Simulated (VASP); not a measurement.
Output of a VASP run:

OUTCAR:
```
 ion  position               nearest neighbor table
   1  0.872  0.250  0.367-   7 2.44   7 2.44   5 2.46
   2  0.128  0.750  0.633-   8 2.44   8 2.44   6 2.46
   3  0.628  0.750  0.867-   5 2.44   5 2.44   7 2.46
   4  0.372  0.250  0.133-   6 2.44   6 2.44   8 2.46
   5  0.655  0.250  0.515-   3 2.44   3 2.44   1 2.46
   6  0.345  0.750  0.485-   4 2.44   4 2.44   2 2.46
   7  0.845  0.750  0.015-   1 2.44   1 2.44   3 2.46
   8  0.155  0.250  0.985-   2 2.44   2 2.44   4 2.46
  LATTYP: Found a simple orthorhombic cell.
 ALAT       =     3.6294430000
 B/A-ratio  =     1.2553300878
 C/A-ratio  =     2.9920428562
 Subroutine PRICEL returns:
 Original cell was already a primitive cell.
 Subroutine GETGRP returns: Found  8 space group operations
The static configuration has the point symmetry S_2 .
 The point group associated with its full space group is D_2h.
The dynamic configuration has the point symmetry S_2 .
 Subroutine INISYM returns: Found  8 space group operations
 Subroutine IBZKPT returns following result:
 Found      8 irreducible k-points:

 Following reciprocal coordinates:
            Coordinates               Weight
  0.125000  0.125000  0.125000      8.000000
  0.375000  0.125000  0.125000      8.000000
  0.125000  0.375000  0.125000      8.000000
  0.375000  0.375000  0.125000      8.000000
  0.125000  0.125000  0.375000      8.000000
  0.375000  0.125000  0.375000      8.000000
  0.125000  0.375000  0.375000      8.000000
  0.375000  0.375000  0.375000      8.000000
   k-points           NKPTS =      8   k-points in BZ     NKDIM =      8   number of bands    NBANDS=     48
   number of dos      NEDOS =    301   number of ions     NIONS =      8
   total plane-waves  NPLWV =  23328
   dimension x,y,z NGX =    54 NGY =   18 NGZ =   24
   dimension x,y,z NGXF=   108 NGYF=   36 NGZF=   48
   ions per type =               4   4
   PREC   = accura    normal or accurate (medium, high low for compatibility)
   ISTART =      0    job   : 0-new  1-cont  2-samecut
   ICHARG =      2    charge: 1-file 2-atom 10-const
   ISPIN  =      1    spin polarized calculation?
   LNONCOLLINEAR =      F non collinear calculations
   LSORBIT =      F    spin-orbit coupling
   INIWAV =      1    electr: 0-lowe 1-rand  2-diag
   ENCUT  =  210.0 eV  15.43 Ry    3.93 a.u.  12.83  4.29  5.38*2*pi/ulx,y,z
   NELM   =    100;   NELMIN=  2; NELMDL= -5     # of ELM steps
   EDIFF  = 0.1E-05   stopping-criterion for ELM
   LREAL  =      F    real-space projection
   NLSPLINE    = F    spline interpolate recip. space projectors
   LMAXMIX     =    4 max onsite mixed and CHGCAR
   VOSKOWN=      0    Vosko Wilk Nusair interpolation
   EDIFFG = -.1E-01   stopping-criterion for IOM
   NSW    =     50    number of steps for IOM
   NBLOCK =      1;   KBLOCK =     50    inner block; outer block
   IBRION =      2    ionic relax: 0-MD 1-quasi-New 2-CG
   NFREE  =      1    steps in history (QN), initial steepest desc. (CG)
   ISIF   =      3    stress and relaxation
   ISYM   =      2    0-nonsym 1-usesym 2-fastsym
   TEIN   =    0.0    initial temperature
   TEBEG  =    0.0;   TEEND  =   0.0 temperature during run
   SMASS  =  -3.00    Nose mass-parameter (am)
   PSTRESS=    0.0 pullay stress
   NELECT =      80.0000    total number of electrons
   EFERMI =   0.00;   METHOD = LEGACY
   ISMEAR =    -1;   SIGMA  =   0.20  broadening in eV -4-tet -1-fermi 0-gaus
   IALGO  =     38    algorithm
   LDIAG  =      T    sub-space diagonalisation (order eigenvalues)
   IMIX   =      4    mixing-type and parameters
     AMIX     =   0.40;   BMIX     =  1.00
     AMIX_MAG =   1.60;   BMIX_MAG =  1.00
     AMIN     =   0.10
   GGA     = CA    functional components
   VOSKOWN =     0    Vosko Wilk Nusair interpolation
   LHFCALC =     F    Hartree Fock is set to
   LHFONE  =     F    Hartree Fock one center treatment
   AEXX    =    0.0000 exact exchange contribution
   IVDW    =     0    specifies the selected vdW correction
   LEPSILON=     F    determine dielectric tensor
...
```

### OSZICAR
```
...
DAV:   1    -0.456411475917E+02   -0.30113E-03   -0.78901E-02   960   0.160E+00    0.119E-01
DAV:   2    -0.456410280167E+02    0.11957E-03   -0.16894E-03   960   0.306E-01    0.615E-02
DAV:   3    -0.456409490572E+02    0.78960E-04   -0.14184E-04   992   0.963E-02    0.261E-02
DAV:   4    -0.456409374737E+02    0.11583E-04   -0.17666E-05   872   0.245E-02    0.967E-03
DAV:   5    -0.456409352094E+02    0.22643E-05   -0.26133E-06   664   0.810E-03    0.312E-03
DAV:   6    -0.456409351945E+02    0.14861E-07   -0.38409E-07   432   0.693E-03
  26 F= -.45640935E+02 E0= -.45589657E+02  d E =-.887408E-04
       N       E                     dE             d eps       ncg     rms          rms(c)
DAV:   1    -0.456409606803E+02   -0.25471E-04   -0.58979E-03   960   0.437E-01    0.326E-02
DAV:   2    -0.456409518704E+02    0.88099E-05   -0.12572E-04   968   0.834E-02    0.167E-02
DAV:   3    -0.456409460195E+02    0.58509E-05   -0.10584E-05   968   0.265E-02    0.710E-03
DAV:   4    -0.456409451443E+02    0.87523E-06   -0.11630E-06   488   0.675E-03
  27 F= -.45640945E+02 E0= -.45589735E+02  d E =-.986905E-04
       N       E                     dE             d eps       ncg     rms          rms(c)
DAV:   1    -0.456409747142E+02   -0.28695E-04   -0.89939E-03   960   0.482E-01    0.152E-02
DAV:   2    -0.456409835020E+02   -0.87879E-05   -0.10747E-04   872   0.687E-02    0.774E-03
DAV:   3    -0.456409831544E+02    0.34765E-06   -0.23189E-06   608   0.102E-02
  28 F= -.45640983E+02 E0= -.45589779E+02  d E =-.380101E-04
       N       E                     dE             d eps       ncg     rms          rms(c)
DAV:   1    -0.456410067444E+02   -0.23242E-04   -0.81005E-02   960   0.145E+00    0.443E-02
DAV:   2    -0.456410846759E+02   -0.77932E-04   -0.95606E-04   872   0.203E-01    0.240E-02
DAV:   3    -0.456410819170E+02    0.27589E-05   -0.23983E-05   912   0.305E-02    0.196E-02
DAV:   4    -0.456410786528E+02    0.32642E-05   -0.30980E-06   728   0.203E-02    0.332E-03
DAV:   5    -0.456410788130E+02   -0.16024E-06   -0.27341E-06   640   0.104E-02
  29 F= -.45641079E+02 E0= -.45589898E+02  d E =-.133669E-03
       N       E                     dE             d eps       ncg     rms          rms(c)
DAV:   1    -0.456408907317E+02    0.18792E-03   -0.32385E-01   960   0.290E+00    0.904E-02
DAV:   2    -0.456412134166E+02   -0.32268E-03   -0.39214E-03   872   0.414E-01    0.471E-02
DAV:   3    -0.456412024415E+02    0.10975E-04   -0.97232E-05   912   0.616E-02    0.384E-02
DAV:   4    -0.456411895901E+02    0.12851E-04   -0.12947E-05   848   0.400E-02    0.693E-03
DAV:   5    -0.456411901909E+02   -0.60079E-06   -0.10766E-05   856   0.207E-02    0.638E-03
DAV:   6    -0.456411901291E+02    0.61786E-07   -0.55737E-07   472   0.801E-03
  30 F= -.45641190E+02 E0= -.45590050E+02  d E =-.244985E-03
       N       E                     dE             d eps       ncg     rms          rms(c)
DAV:   1    -0.456411353175E+02    0.54873E-04   -0.76560E-02   960   0.141E+00    0.436E-02
DAV:   2    -0.456412111480E+02   -0.75831E-04   -0.92166E-04   872   0.201E-01    0.235E-02
DAV:   3    -0.456412085385E+02    0.26095E-05   -0.22916E-05   912   0.299E-02    0.192E-02
DAV:   4    -0.456412053850E+02    0.31535E-05   -0.30274E-06   712   0.198E-02    0.334E-03
DAV:   5    -0.456412055368E+02   -0.15187E-06   -0.26702E-06   632   0.103E-02
  31 F= -.45641206E+02 E0= -.45590084E+02  d E =-.260393E-03
```

File OUTCAR:
```
------------------------ aborting loop because EDIFF is reached ----------------------------------------
  FORCE on cell =-STRESS in cart. coord.  units (eV):
  Direction    XX          YY          ZZ          XY          YZ          ZX
  --------------------------------------------------------------------------------------
  Total       -0.0457523     -0.0634861     -0.0084059      0.0000000      0.0000000      0.0000000
  in kB       -0.5567631     -0.7725664     -0.1022925      0.0000000      0.0000000      0.0000000
  external PRESSURE =      -0.4772073 kB  Pullay stress =       0.0000000 kB
  volume of cell :      131.66
      direct lattice vectors                 reciprocal lattice vectors
     9.750642407  0.000000000  0.000000000     0.102557345  0.000000000  0.000000000
     0.000000000  3.378462604 -0.000000000     0.000000000  0.295992621 -0.000000000
     0.000000000  0.000000000  3.996693235     0.000000000  0.000000000  0.250206844
  FREE ENERGIE OF THE ION-ELECTRON SYSTEM (eV)
  ---------------------------------------------------
  free  energy   TOTEN  =       -45.6412055368 eV

  energy  without entropy=      -45.5389632316  energy(sigma->0) =      -45.59008438

 reached required accuracy - stopping structural energy minimisation
```
(Selected blocks of OUTCAR.)

File POSCAR:
```
GeS
1
   10.8594490000     0.0000000000     0.0000000000
    0.0000000000     3.6294430000     0.0000000000
    0.0000000000     0.0000000000     4.5561490000
Ge S
4 4
Direct
  0.8722500000   0.2500000000   0.3668900000
  0.1277500000   0.7500000000   0.6331100000
  0.6277500000   0.7500000000   0.8668900000
  0.3722500000   0.2500000000   0.1331100000
  0.6548300000   0.2500000000   0.5147900000
  0.3451700000   0.7500000000   0.4852100000
  0.8451700000   0.7500000000   0.0147900000
  0.1548300000   0.2500000000   0.9852100000
```

### Question
Reconstruct the remaining input files.

### Answer
One answer among several that fit: the input of the run itself, LDA (Ceperley-Alder, Perdew-Zunger), plane waves, VASP's LDA PAW potentials (set 64).

File KPOINTS:
```
Automatic mesh
0
Gamma
4 4 4
0.5 0.5 0.5
```

### INCAR
```
# general
SYSTEM   =  GeS
PREC     =  Accurate
ENCUT    =  210   # plane-wave cut-off (eV)
LREAL    =  .FALSE.
LASPH    =  .TRUE.   # aspherical one-centre terms

# electronic loop
EDIFF    =  1E-6
NELM     =  100   # most electronic steps
ALGO     =  Normal   # blocked Davidson
LMAXMIX  =  4

# smearing
ISMEAR   =  -1   # Fermi-Dirac
SIGMA    =  0.2   # width (eV)

# ions
IBRION   =  2   # conjugate gradients
NSW      =  50   # most ionic steps
ISIF     =  3   # ions, shape and volume
EDIFFG   =  -0.01   # ionic stop

# output
LWAVE    =  .FALSE.
LCHARG   =  .FALSE.
```

POTCAR, in this order: Ge_d S (LDA.64 set). Program: vasp_std.

At this cut-off the stress carries a Pulay error, which pulls relaxed volumes low.  Energy and stress use the plane-wave basis of the starting cell.

The structure comes from a computed database's GeS entry, a phase known from measurement. This run relaxes it. Symmetry was kept, so distortions that lower it aren't found. The k-mesh is coarse (spacing up to 0.46 per Å, 2π included), so the numbers may not be converged in it. The run is one of a series of settings (EDIFFG = -0.01, ENCUT = 210, IBRION = 2, ISIF = 3, NSW = 50, SIGMA = 0.2, KPOINTS 4×4×4 Γ-centred mesh shifted by (0.5, 0.5, 0.5) against the base run), some of them coarse on purpose.
